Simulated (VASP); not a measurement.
Given:

```xyz
4
Lattice="1.8357 -3.1796 0.0000 1.8357 3.1796 0.0000 0.0000 0.0000 11.7189" Properties=species:S:1:pos:R:3 pbc="T T T"
La     0.0000     0.0000     5.8595
La     0.0000     0.0000     0.0000
La     1.8357     1.0599     2.9297
La     1.8357    -1.0599     8.7892
```

These are vdW-DF-cx, VASP's PBE PAW potentials (set 64) (plane waves; VASP) values and carry that method's errors. Numerical set-up: 520 eV cut-off, 11×11×3 Γ-centred mesh, tetrahedra with Blöchl corrections, potentials La.

The cores are frozen, which limits the accuracy of field gradients.

Problem. Give the principal components of the electric field gradient (V/Å²) and the asymmetry η at each nucleus.

Solution. 
| atom | Vxx | Vyy | Vzz | η |
|---|---|---|---|---|
| La1 | -15.2 | -15.2 | 30.4 | 0.00 |
| La2 | -15.2 | -15.2 | 30.4 | 0.00 |
| La3 | -17.6 | -17.6 | 35.1 | 0.00 |
| La4 | -17.6 | -17.6 | 35.1 | 0.00 |

The compound is La in the dhcp structure. It was relaxed first, which changed the volume by -9 %.
